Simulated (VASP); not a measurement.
Calculation: RPBE GGA, VASP's PBE PAW potentials (set 64) (plane waves; VASP 6.6.1).

VASP ran on this input.

**POSCAR**
```
TlCl
1
    3.9566699459     0.0000000000     0.0000000000
    0.0000000000     3.9566699459     0.0000000000
    0.0000000000     0.0000000000     3.9566699459
Tl Cl
1 1
Direct
  0.0000000000   0.0000000000   0.0000000000
  0.5000000000   0.5000000000   0.5000000000
```

**KPOINTS**
```
Automatic mesh
0
Gamma
7 7 7
0 0 0
```

**INCAR**
```
SYSTEM=TlCl
PREC=Accurate; ENCUT=520; LREAL=.FALSE.
LASPH=.TRUE.
EDIFF=1E-7; NELM=100; ALGO=Normal
LMAXMIX=4
ISMEAR=0; SIGMA=0.05
GGA=RP
ISIF=2
LWAVE=.FALSE.; LCHARG=.FALSE.
```

POTCAR, in this order: Tl_d Cl (PBE.64 set). Program: vasp_std.

### Question
What will the output report for the number of irreducible k-points (NKPTS), largest plane-wave count, number of space-group operations, FFT grid (NGX, NGY, NGZ)?

### Answer

- number of irreducible k-points (NKPTS) = 20
- largest plane-wave count = 1743
- number of space-group operations = 48
- FFT grid (NGX, NGY, NGZ) = 30 × 30 × 30

The compound is TlCl in the CsCl type structure. This cell is one point of a volume scan, at 0.94 of the reference volume.
